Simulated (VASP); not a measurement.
Given:

```xyz
1
Lattice="-2.2091 2.2091 2.2091 2.2091 -2.2091 2.2091 2.2091 2.2091 -2.2091" Properties=species:S:1:pos:R:3 pbc="T T T"
Cs     2.2091     2.2091     2.2091
```

These are LDA (Ceperley-Alder, Perdew-Zunger), VASP's LDA PAW potentials (set 64) (plane waves; VASP) values and carry that method's errors. Settings: 500 eV cut-off, 12×12×12 Γ-centred mesh, first-order Methfessel-Paxton smearing of 0.10 eV, potentials Cs_sv.

Energy and stress use the plane-wave basis of the starting cell.

### Question
The ions, cell shape and volume at an external pressure of 5.0 GPa are relaxed. Which structure does the run end with?

### Answer

```xyz
1
Lattice="-2.1488 2.1488 2.1488 2.1488 -2.1488 2.1488 2.1488 2.1488 -2.1488" Properties=species:S:1:pos:R:3 pbc="T T T"
Cs    -2.1488     2.1488     2.1488
```
Space group Im-3m (229), at a tolerance of 0.03 Å.

### Question
How do energy and volume change from the first to the last step?

### Answer
The energy (σ→0) changes by +98.7 meV/atom and the volume by -8.0 %, in 6 ionic steps.

The crystal is Cs held in the bcc structure, which is hypothetical at this pressure: real caesium turns into other phases before reaching it. This run relaxes it under an external pressure of 5 GPa. Symmetry was kept, so distortions that lower it aren't found.
